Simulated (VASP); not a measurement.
Given:

```xyz
4
Lattice="1.5432 0.8910 5.6954 -1.5432 0.8910 5.6954 0.0000 -1.7820 5.6954" Properties=species:S:1:pos:R:3 pbc="T T T"
Cu     0.0000     0.0000     0.0000
Rh     0.0000     0.0000     8.5432
O      0.0000     0.0000    15.2522
O      0.0000     0.0000     1.8342
```

All values below come from r2SCAN meta-GGA, VASP's PBE PAW potentials (set 64) (plane waves; VASP 6.6.1). Settings: 520 eV cut-off, 9×9×9 Γ-centred mesh, tetrahedra with Blöchl corrections, potentials Cu Rh_pv O.

The cores are frozen, which limits the accuracy of field gradients.

Q: Give the principal components of the electric field gradient (V/Å²) and the asymmetry η at each nucleus.

A: 
```tsv
atom	Vxx	Vyy	Vzz	η
Cu1	30.8	30.8	-61.5	0.00
Rh2	-14.8	-14.8	29.6	0.00
O3	-0.4	-0.4	0.8	0.00
O4	-0.4	-0.4	0.8	0.00
```

The structure comes from a computed database's CuRhO2 entry (R-3m); how it stands against other phases isn't given here. It was relaxed first.
